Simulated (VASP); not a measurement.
# SiH₃F: convergence, atomisation energy

SiH₃F, molecule in box, 5 atoms in the cell. PBE; PAW potentials F, Si, H (PBE set). VASP 6.6.1.

Wanted: atomisation energy within 0.03 eV.

The series start from Cutoff ENCUT (eV): 525; box of the atom (Å): 12; SIGMA of the atom: 0.002; ALGO of the atom: All; vacuum between images (Å): 10; LREAL: .FALSE.. Each series keeps the choices made before it, and each single choice may use up half of a tolerance. Times cover all steps of a run.

## Cutoff ENCUT (eV)

| Cutoff ENCUT (eV) | Atomisation energy (eV) | Time (s) |
|---|---|---|
| 400 | 16.181 | 174 |
| 460 | 16.151 | 195 |
| 525 | 16.145 | 274 |
| 925 (reference) | 16.152 | 653 |

Chosen: 460, the loosest value from which every tighter one stays within half of the tolerance.

## Box of the atom (Å)

| Box of the atom (Å) | Atomisation energy (eV) | Time (s) |
|---|---|---|
| 8 | 16.161 | 115 |
| 10 | 16.152 | 195 |
| 12 | 16.151 | 195 |
| 15 (reference) | 16.151 | 527 |

Chosen: 8.

## SIGMA of the atom

| SIGMA of the atom | Atomisation energy (eV) | Time (s) |
|---|---|---|
| 0.1 | 16.188 | 101 |
| 0.05 | 16.162 | 135 |
| 0.01 | 16.161 | 127 |
| 0.002 (reference) | 16.161 | 115 |

Chosen: 0.05.

## ALGO of the atom

| ALGO of the atom | Atomisation energy (eV) | Time (s) |
|---|---|---|
| All | 16.162 | 135 |
| Normal | 16.454 | 62 |
| Normal, gentle mixing | 16.453 | 65 |
| Damped | no result | 124 |

Chosen: All; no other choice that stays within half of the tolerance saves 30 % of the time.

## Vacuum between images (Å)

| Vacuum between images (Å) | Atomisation energy (eV) | Time (s) |
|---|---|---|
| 6 | 16.163 | 121 |
| 8 | 16.163 | 127 |
| 10 | 16.162 | 135 |
| 13 (reference) | 16.161 | 182 |

Chosen: 6.

## LREAL

| LREAL | Atomisation energy (eV) | Time (s) |
|---|---|---|
| .FALSE. | 16.163 | 121 |
| Auto | 16.163 | 119 |

Chosen: .FALSE..

## All choices together

| Input | Atomisation energy (eV) | Time (s) |
|---|---|---|
| program defaults with spin kept, smaller boxes (naive) | 16.430 | 7.6 |
| chosen settings | 16.163 | 121 |
| reference settings throughout | 16.151 | 1323 |

The tolerance is met.

## The input

INCAR.step1:
```
SYSTEM = SiH3F
ALGO = All ; EDIFF = 1E-6
ENCUT = 460 ; GGA = PE
ISEARCH = 1 ; ISMEAR = 0
ISPIN = 2 ; ISYM = 0
LASPH = .TRUE. ; LCHARG = .FALSE.
LMAXMIX = 4 ; LREAL = .FALSE.
LWAVE = .FALSE. ; MAGMOM = 1
NBANDS = 10 ; NELM = 300
PREC = Accurate ; SIGMA = 0.05
```

INCAR.step2, as INCAR.step1 but for:
```
- MAGMOM = 1
- NBANDS = 10
+ MAGMOM = 2
+ NBANDS = 8
```

INCAR.step3 changes the same tags again: MAGMOM = 1; NBANDS = 6.

INCAR.step4:
```
SYSTEM = SiH3F
ALGO = Normal ; EDIFF = 1E-6
EDIFFG = -0.01 ; ENCUT = 460
GGA = PE ; IBRION = 2
ISMEAR = 0 ; ISYM = 0
LASPH = .TRUE. ; LCHARG = .FALSE.
LREAL = .FALSE. ; LWAVE = .FALSE.
NELM = 120 ; NSW = 40
PREC = Accurate ; SIGMA = 0.01
```

KPOINTS:
```
Automatic mesh
0
Gamma
  1 1 1
  0 0 0
```

POSCAR.step1:
```
F
1.0
    8.0000000000      0.0000000000      0.0000000000
    0.0000000000      8.4000000000      0.0000000000
    0.0000000000      0.0000000000      8.8000000000
F
1
Direct
    0.5000000000      0.5000000000      0.5000000000
```

POSCAR.step2:
```
Si
1.0
    8.0000000000      0.0000000000      0.0000000000
    0.0000000000      8.4000000000      0.0000000000
    0.0000000000      0.0000000000      8.8000000000
Si
1
Direct
    0.5000000000      0.5000000000      0.5000000000
```

POSCAR.step3:
```
H
1.0
    8.0000000000      0.0000000000      0.0000000000
    0.0000000000      8.4000000000      0.0000000000
    0.0000000000      0.0000000000      8.8000000000
H
1
Direct
    0.5000000000      0.5000000000      0.5000000000
```

POSCAR.step4:
```
SiH3F
1.0
    8.4300000000      0.0000000000      0.0000000000
    0.0000000000      8.4300000000      0.0000000000
    0.0000000000      0.0000000000      8.4300000000
F Si H
1 1 3
Direct
    0.3710641792      0.5209859499      0.6375520217
    0.5296262541      0.4990785196      0.5306258114
    0.4800155228      0.4784847088      0.3624479783
    0.6155871647      0.3561650999      0.5885533069
    0.6289358208      0.6438349001      0.5493981580
```

Commands (each step's output is kept before the next begins):
```
cat potpaw_PBE.64/F/POTCAR > POTCAR
cp INCAR.step1 INCAR
cp POSCAR.step1 POSCAR
mpirun -np 4 vasp_gam > vasp.out
cat potpaw_PBE.64/Si/POTCAR > POTCAR
rm WAVECAR CHG
cp INCAR.step2 INCAR
cp POSCAR.step2 POSCAR
mpirun -np 4 vasp_gam > vasp.out
cat potpaw_PBE.64/H/POTCAR > POTCAR
rm WAVECAR CHG
cp INCAR.step3 INCAR
cp POSCAR.step3 POSCAR
mpirun -np 4 vasp_gam > vasp.out
cat potpaw_PBE.64/F/POTCAR potpaw_PBE.64/Si/POTCAR potpaw_PBE.64/H/POTCAR > POTCAR
rm WAVECAR CHG
cp INCAR.step4 INCAR
cp POSCAR.step4 POSCAR
mpirun -np 4 vasp_gam > vasp.out
```

The chosen input took VASP 6.6.1 121 s on 4 cores (AMD EPYC 7R13 (Zen 3)), a shared host.

## An input that fails: atoms smeared 0.5 eV wide and run with ALGO = Normal

It runs to its end, but against the unchanged starting input it is off by 0.056 eV in the atomisation energy.

Changes against the starting input:
```
(steps 1 and 2 and 3)
- SIGMA = 0.002
- ALGO = All
- ISYM = 0
- ISEARCH = 1
+ SIGMA = 0.5
+ ALGO = Normal
+ ISYM = 2
```
